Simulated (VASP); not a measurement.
These are HSE06 screened hybrid, VASP's PBE PAW potentials (set 64) (plane waves; VASP) values and carry that method's errors.

Input for VASP

**INCAR**
```
SYSTEM = MgSe
PREC = Accurate
ENCUT = 300
EDIFF = 1E-6
NELM = 100
ALGO = Normal
LREAL = .FALSE.
LASPH = .TRUE.
ISMEAR = -1
SIGMA = 0.05
GGA = PE
HFSCREEN = 0.2
AEXX = 0.25
LHFCALC = .TRUE.
PRECFOCK = Fast
ISYM = 3
LMAXMIX = 4
LWAVE = .FALSE.
LCHARG = .FALSE.
ISIF = 2
```

File POSCAR:
```
MgSe
3.9132360
  0.0000000000   0.7071068548   0.7071068548
  0.7071068548   0.0000000000   0.7071068548
  0.7071068548   0.7071068548   0.0000000000
Mg Se
1 1
Cart
  0.0000000000   0.0000000000   0.0000000000
  0.7071068548   0.7071068548   0.7071068548
```

### KPOINTS
```
Automatic mesh
0
G
5 5 5
0 0 0
```

POTCAR, in this order: Mg Se (PBE.64 set). Program: vasp_std.

Output of the run:

### OUTCAR
```
 ion  position               nearest neighbor table
   1  0.000  0.000  0.000-   2 2.77   2 2.77   2 2.77   2 2.77   2 2.77   2 2.77
   2  0.500  0.500  0.500-   1 2.77   1 2.77   1 2.77   1 2.77   1 2.77   1 2.77
  LATTYP: Found a face centered cubic cell.
 ALAT       =     5.5341520000
 Subroutine PRICEL returns:
 Original cell was already a primitive cell.
 Subroutine GETGRP returns: Found 48 space group operations
The static configuration has the point symmetry O_h .
The dynamic configuration has the point symmetry O_h .
 Subroutine INISYM returns: Found 48 space group operations
 Subroutine IBZKPT returns following result:
 Found     10 irreducible k-points:

 Following reciprocal coordinates:
            Coordinates               Weight
  0.000000  0.000000  0.000000      1.000000
  0.200000  0.000000  0.000000      8.000000
  0.400000  0.000000  0.000000      8.000000
  0.200000  0.200000  0.000000      6.000000
  0.400000  0.200000  0.000000     24.000000
 -0.400000  0.200000  0.000000     24.000000
 -0.200000  0.200000  0.000000     12.000000
  0.400000  0.400000  0.000000      6.000000
 -0.400000  0.400000  0.000000     12.000000
 -0.400000  0.400000  0.200000     24.000000
 Subroutine IBZKPT_HF returns following result:
   k-points           NKPTS =     10   k-points in BZ     NKDIM =    125   number of bands    NBANDS=      8
   number of dos      NEDOS =    301   number of ions     NIONS =      2
   total plane-waves  NPLWV =  13824
   dimension x,y,z NGX =    24 NGY =   24 NGZ =   24
   dimension x,y,z NGXF=    48 NGYF=   48 NGZF=   48
   ions per type =               1   1
   PREC   = accura    normal or accurate (medium, high low for compatibility)
   ISTART =      0    job   : 0-new  1-cont  2-samecut
   ICHARG =      2    charge: 1-file 2-atom 10-const
   ISPIN  =      1    spin polarized calculation?
   LNONCOLLINEAR =      F non collinear calculations
   LSORBIT =      F    spin-orbit coupling
   INIWAV =      1    electr: 0-lowe 1-rand  2-diag
   ENCUT  =  300.0 eV  22.05 Ry    4.70 a.u.   5.53  5.53  5.53*2*pi/ulx,y,z
   NELM   =    100;   NELMIN=  2; NELMDL= -5     # of ELM steps
   EDIFF  = 0.1E-05   stopping-criterion for ELM
   LREAL  =      F    real-space projection
   NLSPLINE    = F    spline interpolate recip. space projectors
   LMAXMIX     =    4 max onsite mixed and CHGCAR
   VOSKOWN=      0    Vosko Wilk Nusair interpolation
   EDIFFG = 0.1E-04   stopping-criterion for IOM
   NSW    =      0    number of steps for IOM
   NBLOCK =      1;   KBLOCK =      1    inner block; outer block
   IBRION =     -1    ionic relax: 0-MD 1-quasi-New 2-CG
   NFREE  =      0    steps in history (QN), initial steepest desc. (CG)
   ISIF   =      2    stress and relaxation
   ISYM   =      3    0-nonsym 1-usesym 2-fastsym
   TEIN   =    0.0    initial temperature
   TEBEG  =    0.0;   TEEND  =   0.0 temperature during run
   SMASS  =  -3.00    Nose mass-parameter (am)
   PSTRESS=    0.0 pullay stress
   NELECT =       8.0000    total number of electrons
   EFERMI =   0.00;   METHOD = LEGACY
   ISMEAR =    -1;   SIGMA  =   0.05  broadening in eV -4-tet -1-fermi 0-gaus
   IALGO  =     38    algorithm
   LDIAG  =      T    sub-space diagonalisation (order eigenvalues)
   IMIX   =      1    mixing-type and parameters
     AMIX     =   0.40;   BMIX     =  1.00
     AMIX_MAG =   1.60;   BMIX_MAG =  1.00
     AMIN     =   0.10
   GGA     = PE    functional components
   VOSKOWN =     0    Vosko Wilk Nusair interpolation
   LHFCALC =     T    Hartree Fock is set to
   NKREDX  =     1    reduce k-point grid by
   AEXX    =    0.2500 exact exchange contribution
   HFSCREEN=    0.2000 screening length (either q_TF or 0.3 A-1)
   HFRCUT  =    0.0000 spherical cutoff for potential kernel
   AGGAX   =    0.7500 GGA exchange part
...
```

**OSZICAR**
```
       N       E                     dE             d eps       ncg     rms          rms(c)
DAV:   1    -0.652327110336E+03   -0.65233E+03   -0.25825E+03   168   0.482E+02
DAV:   2    -0.674527007921E+03   -0.22200E+02   -0.20633E+02   224   0.820E+01
DAV:   3    -0.675242398392E+03   -0.71539E+00   -0.71539E+00   192   0.190E+01
DAV:   4    -0.675245304044E+03   -0.29057E-02   -0.29051E-02   232   0.134E+00
DAV:   5    -0.919458236838E+01    0.66605E+03   -0.28794E+00   168   0.127E+01    0.391E+00
DAV:   6    -0.880498795487E+01    0.38959E+00   -0.10822E+00   168   0.519E+00    0.294E+00
DAV:   7    -0.877041363483E+01    0.34574E-01   -0.26889E-01   176   0.260E+00    0.220E+00
DAV:   8    -0.876481656450E+01    0.55971E-02   -0.27477E-02   176   0.865E-01    0.134E+00
DAV:   9    -0.876121823209E+01    0.35983E-02   -0.23216E-03   208   0.321E-01    0.741E-01
DAV:  10    -0.875966198858E+01    0.15562E-02   -0.61889E-04   176   0.190E-01    0.382E-01
DAV:  11    -0.875909263872E+01    0.56935E-03   -0.26835E-04   200   0.127E-01    0.189E-01
DAV:  12    -0.875888721905E+01    0.20542E-03   -0.94073E-05   176   0.758E-02    0.948E-02
DAV:  13    -0.875881116285E+01    0.76056E-04   -0.35894E-05   200   0.472E-02    0.492E-02
DAV:  14    -0.875878337552E+01    0.27787E-04   -0.14257E-05   184   0.295E-02    0.278E-02
DAV:  15    -0.875877323831E+01    0.10137E-04   -0.56278E-06   200   0.184E-02    0.176E-02
DAV:  16    -0.875876954268E+01    0.36956E-05   -0.21142E-06   200   0.112E-02    0.120E-02
DAV:  17    -0.875876818900E+01    0.13537E-05   -0.78218E-07   104   0.697E-03    0.835E-03
DAV:  18    -0.875876772045E+01    0.46855E-06   -0.34769E-07    88   0.514E-03
   1 F= -.87587677E+01 E0= -.87587677E+01  d E =-.453760E-10
```

**OUTCAR**
```
------------------------ aborting loop because EDIFF is reached ----------------------------------------
  FORCE on cell =-STRESS in cart. coord.  units (eV):
  Direction    XX          YY          ZZ          XY          YZ          ZX
  --------------------------------------------------------------------------------------
  Total       -0.6721073     -0.6721073     -0.6721073     -0.0000000      0.0000000      0.0000000
  in kB      -25.4130017    -25.4130017    -25.4130017     -0.0000000      0.0000000      0.0000000
  external PRESSURE =     -25.4130017 kB  Pullay stress =       0.0000000 kB
  volume of cell :       42.37
      direct lattice vectors                 reciprocal lattice vectors
     0.000000000  2.767076000  2.767076000    -0.180696157  0.180696157  0.180696157
     2.767076000  0.000000000  2.767076000     0.180696157 -0.180696157  0.180696157
     2.767076000  2.767076000  0.000000000     0.180696157  0.180696157 -0.180696157
 POSITION                                       TOTAL-FORCE (eV/Angst)
 -----------------------------------------------------------------------------------
      0.00000      0.00000      0.00000        -0.000000      0.000000      0.000000
      2.76708      2.76708      2.76708         0.000000     -0.000000     -0.000000
 -----------------------------------------------------------------------------------
    total drift:                                0.000007      0.000010      0.000001
  FREE ENERGIE OF THE ION-ELECTRON SYSTEM (eV)
  ---------------------------------------------------
  free  energy   TOTEN  =        -8.7587677205 eV

  energy  without entropy=       -8.7587677204  energy(sigma->0) =       -8.75876772

  exchange ACFDT corr.  =         0.00000000  see jH, gK, PRB 81, 115126
```
(Selected blocks of OUTCAR.)

The structure comes from a computed database's MgSe entry; how it stands against other phases isn't given here. The cell was not relaxed at this level.
